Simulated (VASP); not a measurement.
Level of theory: PBE GGA, VASP's PBE PAW potentials (set 64) (plane waves; VASP 6.6.1).

VASP ran on this input.

**INCAR**
```
LMAXMIX = 4   # l cut-off of mixed one-centre charges
LREAL = .False.
LCHARG = .False.
NELM = 100
SYSTEM = Ba
PREC = Accurate
SIGMA = 0.1   # width (eV)
EDIFF = 1E-6   # SCF stop (eV)
ENCUT = 400   # plane-wave cut-off (eV)
GGA = PE
ISMEAR = 1
LWAVE = .False.
ISIF = 2
ALGO = VeryFast
LASPH = .True.   # aspherical one-centre terms
```

KPOINTS:
```
Automatic mesh
0
gamma
9 9 9
0 0 0
```

**POSCAR**
```
Ba
4.3811710
 -0.5876040903   0.5663757475   0.5778751845
  0.5876040903  -0.5663757475   0.5778751845
  0.5876040903   0.5663757475  -0.5778751845
Ba
1
Cartesian
  0.0000000000   0.0000000000   0.0000000000
```

POTCAR, in this order: Ba_sv (PBE.64 set). Program: vasp_std.

Output of the run:

File OSZICAR:
```
       N       E                     dE             d eps       ncg     rms          rms(c)
RMM:   1     0.838576184257E+02    0.83858E+02   -0.23348E+03  1125   0.609E+02
RMM:   2     0.327126230237E+02   -0.51145E+02   -0.62256E+02  1125   0.140E+02
RMM:   3     0.449151712696E+01   -0.28221E+02   -0.26165E+02  1125   0.923E+01
RMM:   4    -0.437193104690E+00   -0.49287E+01   -0.49681E+01  1125   0.436E+01
RMM:   5    -0.135598526221E+01   -0.91879E+00   -0.76155E+00  1125   0.171E+01
RMM:   6    -0.165857262495E+01   -0.30259E+00   -0.27164E+00  1125   0.100E+01
RMM:   7    -0.178671758423E+01   -0.12814E+00   -0.12195E+00  1125   0.602E+00
RMM:   8    -0.184657989779E+01   -0.59862E-01   -0.64106E-01  1125   0.424E+00
RMM:   9    -0.188795910463E+01   -0.41379E-01   -0.48792E-01  4104   0.276E+00
RMM:  10    -0.190243806193E+01   -0.14479E-01   -0.12168E-01  4343   0.101E+00
RMM:  11    -0.190447605322E+01   -0.20380E-02   -0.18070E-02  4296   0.422E-01
RMM:  12    -0.190487905110E+01   -0.40300E-03   -0.36693E-03  4359   0.201E-01    0.159E+00
RMM:  13    -0.190500940062E+01   -0.13035E-03   -0.31126E-03  3121   0.618E-01    0.953E-01
RMM:  14    -0.190572700718E+01   -0.71761E-03   -0.71107E-03  3141   0.107E+00    0.431E-02
RMM:  15    -0.190597050103E+01   -0.24349E-03   -0.10988E-03  3668   0.198E-01    0.227E-02
RMM:  16    -0.190599624868E+01   -0.25748E-04   -0.17692E-04  3882   0.698E-02    0.129E-02
RMM:  17    -0.190600376315E+01   -0.75145E-05   -0.47358E-05  3716   0.386E-02    0.314E-03
RMM:  18    -0.190600511286E+01   -0.13497E-05   -0.13955E-05  3352   0.194E-02    0.207E-03
RMM:  19    -0.190600546564E+01   -0.35278E-06   -0.43976E-06  2822   0.113E-02
   1 F= -.19060055E+01 E0= -.19056234E+01  d E =-.114611E-02
```

OUTCAR:
```
------------------------ aborting loop because EDIFF is reached ----------------------------------------
  FORCE on cell =-STRESS in cart. coord.  units (eV):
  Direction    XX          YY          ZZ          XY          YZ          ZX
  --------------------------------------------------------------------------------------
  Total       -0.0719323     -0.0249863     -0.0572727      0.0000000     -0.0000000      0.0000000
  in kB       -1.7814769     -0.6188123     -1.4184182      0.0000000     -0.0000000      0.0000000
  external PRESSURE =      -1.2729025 kB  Pullay stress =       0.0000000 kB
  volume of cell :       64.69
      direct lattice vectors                 reciprocal lattice vectors
    -2.574394000  2.481389000  2.531770000     0.000000000  0.201500047  0.197490293
     2.574394000 -2.481389000  2.531770000     0.194220465  0.000000000  0.197490293
     2.574394000  2.481389000 -2.531770000     0.194220465  0.201500047  0.000000000
 POSITION                                       TOTAL-FORCE (eV/Angst)
 -----------------------------------------------------------------------------------
      0.00000      0.00000      0.00000        -0.000000     -0.000000      0.000000
 -----------------------------------------------------------------------------------
    total drift:                               -0.000000     -0.000000      0.000000
  FREE ENERGIE OF THE ION-ELECTRON SYSTEM (eV)
  ---------------------------------------------------
  free  energy   TOTEN  =        -1.9060054656 eV

  energy  without entropy=       -1.9048593515  energy(sigma->0) =       -1.90562343
```
(Selected blocks of OUTCAR.)

**OUTCAR**
```
 val. band max:        1.5819349905   @ k =  -0.3333  -0.4444   0.1111

 cond. band min:       1.5993839724   @ k =  -0.3333  -0.4444   0.2222


 Fermi energy:         1.5886441846

 k-point     1 :       0.0000    0.0000    0.0000
  band No.  band energies     occupation
      1     -27.3725      2.00000
      2     -12.3358      2.00000
      3     -12.3357      2.00000
      4     -12.3357      2.00000
      5      -1.1776      2.00000
      6       3.2524     -0.00000
      7       3.3722     -0.00000
      8       3.4655     -0.00000
      9       4.8405      0.00000

 k-point     2 :       0.1111    0.0000    0.0000
  band No.  band energies     occupation
      1     -27.3680      2.00000
      2     -12.3882      2.00000
      3     -12.3527      2.00000
      4     -12.3368      2.00000
      5      -0.9517      2.00000
      6       3.1184     -0.00000
      7       3.3339     -0.00000
      8       3.5474     -0.00000
      9       4.6341      0.00000

 k-point     3 :       0.2222    0.0000    0.0000
  band No.  band energies     occupation
      1     -27.3564      2.00000
      2     -12.5167      2.00000
      3     -12.3952      2.00000
      4     -12.3395      2.00000
      5      -0.3531      2.00000
      6       2.7311     -0.00000
      7       2.8600     -0.00000
      8       4.2124      0.00000
      9       4.5819      0.00000

 k-point     4 :       0.3333    0.0000    0.0000
  band No.  band energies     occupation
      1     -27.3432      2.00000
      2     -12.6563      2.00000
      3     -12.4428      2.00000
      4     -12.3427      2.00000
      5       0.3358      2.00000
      6       2.3747     -0.00000
      7       2.5244     -0.00000
      8       4.7870      0.00000
      9       4.9600      0.00000

 k-point     5 :       0.4444    0.0000    0.0000
  band No.  band energies     occupation
      1     -27.3346      2.00000
      2     -12.7440      2.00000
      3     -12.4734      2.00000
...
```

Unless said otherwise, spin-orbit coupling is left out, though it shifts the bands of the heavy elements here.

The compound is Ba in the bcc structure. The cell was not relaxed at this level and is strained from cubic bcc to body-centred orthorhombic (Immm). The run is one of a series of settings (ALGO = VeryFast against the base run), some of them coarse on purpose.
